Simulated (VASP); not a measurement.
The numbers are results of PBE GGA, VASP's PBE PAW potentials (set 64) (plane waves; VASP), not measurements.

Input for VASP

**POSCAR**
```
Tb
1
    1.7846020000    -3.1286030000     0.0000000000
    1.7846020000     3.1286030000     0.0000000000
    0.0000000000     0.0000000000     5.6184250000
Tb
2
Direct
  0.3333330000   0.6666670000   0.2500000000
  0.6742510000   0.3409170000   0.7500000000
```

### INCAR
```
LWAVE = .False.
LASPH = .True.
SIGMA = 0.1   # width (eV)
NELM = 100   # most electronic steps
PREC = Accurate
ISIF = 2
ENCUT = 275   # plane-wave cut-off (eV)
SYSTEM = Tb
EDIFF = 1E-6
LMAXMIX = 6
GGA = PE   # PBE
LREAL = .False.
LCHARG = .False.
ISMEAR = 1   # Methfessel-Paxton
ALGO = Normal   # blocked Davidson
```

**KPOINTS**
```
Automatic mesh
0
Gamma
11 11 6
0 0 0
```

POTCAR, in this order: Tb_3 (PBE.64 set). Program: vasp_std.

What VASP printed:

**OSZICAR**
```
       N       E                     dE             d eps       ncg     rms          rms(c)
DAV:   1     0.286289154415E+02    0.28629E+02   -0.66094E+03  6472   0.779E+02
DAV:   2    -0.780291112021E+01   -0.36432E+02   -0.35503E+02  7389   0.185E+02
DAV:   3    -0.907421969015E+01   -0.12713E+01   -0.12059E+01  8380   0.236E+01
DAV:   4    -0.909473325435E+01   -0.20514E-01   -0.20430E-01  7172   0.333E+00
DAV:   5    -0.909526662745E+01   -0.53337E-03   -0.53332E-03  8871   0.413E-01    0.240E+01
DAV:   6    -0.909758120195E+01   -0.23146E-02   -0.21056E-02  7171   0.121E+00    0.143E+01
DAV:   7    -0.910667208139E+01   -0.90909E-02   -0.38824E-02  7308   0.165E+00    0.221E-01
DAV:   8    -0.910636289238E+01    0.30919E-03   -0.21394E-03  7044   0.370E-01    0.610E-02
DAV:   9    -0.910636660137E+01   -0.37090E-05   -0.21380E-04  7849   0.113E-01    0.323E-02
DAV:  10    -0.910636037738E+01    0.62240E-05   -0.30488E-05  7079   0.409E-02    0.377E-02
DAV:  11    -0.910636144823E+01   -0.10709E-05   -0.41965E-06  6944   0.153E-02    0.122E-03
DAV:  12    -0.910636166949E+01   -0.22126E-06   -0.26146E-07  3652   0.451E-03
   1 F= -.91063617E+01 E0= -.91064796E+01  d E =0.353875E-03
```

File OUTCAR:
```
------------------------ aborting loop because EDIFF is reached ----------------------------------------
  FORCE on cell =-STRESS in cart. coord.  units (eV):
  Direction    XX          YY          ZZ          XY          YZ          ZX
  --------------------------------------------------------------------------------------
  Total        0.6932475      0.3879309      0.4931101     -0.0309248      0.0000000      0.0000000
  in kB       17.7036371      9.9066890     12.5926780     -0.7897338      0.0000000      0.0000000
  external PRESSURE =      13.4010013 kB  Pullay stress =       0.0000000 kB
  volume of cell :       62.74
      direct lattice vectors                 reciprocal lattice vectors
     1.784602000 -3.128603000  0.000000000     0.280174515 -0.159815739  0.000000000
     1.784602000  3.128603000  0.000000000     0.280174515  0.159815739  0.000000000
     0.000000000  0.000000000  5.618425000     0.000000000  0.000000000  0.177985823
 POSITION                                       TOTAL-FORCE (eV/Angst)
 -----------------------------------------------------------------------------------
      1.78460      1.04287      1.40461         0.026008     -0.014942      0.000000
      1.81167     -1.04287      4.21382        -0.026008      0.014942      0.000000
 -----------------------------------------------------------------------------------
    total drift:                                0.000005      0.000007     -0.000000
  FREE ENERGIE OF THE ION-ELECTRON SYSTEM (eV)
  ---------------------------------------------------
  free  energy   TOTEN  =        -9.1063616695 eV

  energy  without entropy=       -9.1067155450  energy(sigma->0) =       -9.10647963
```
(Selected blocks of OUTCAR.)

The 4f electrons are frozen in the core of the lanthanide potential, so the 4f levels and their magnetism are missing. The run is not spin-polarised. At this cut-off the stress carries a Pulay error, which pulls relaxed volumes low.

The crystal is Tb metal in a distorted hcp structure: the cell is strained in the plane, off hexagonal symmetry, and the atoms are displaced from their ideal sites. Neither was relaxed at this level, so the forces and the unequal in-plane stresses are not those of ideal hcp Tb. The run is one of a series of settings (ENCUT = 275 against the base run), some of them coarse on purpose.
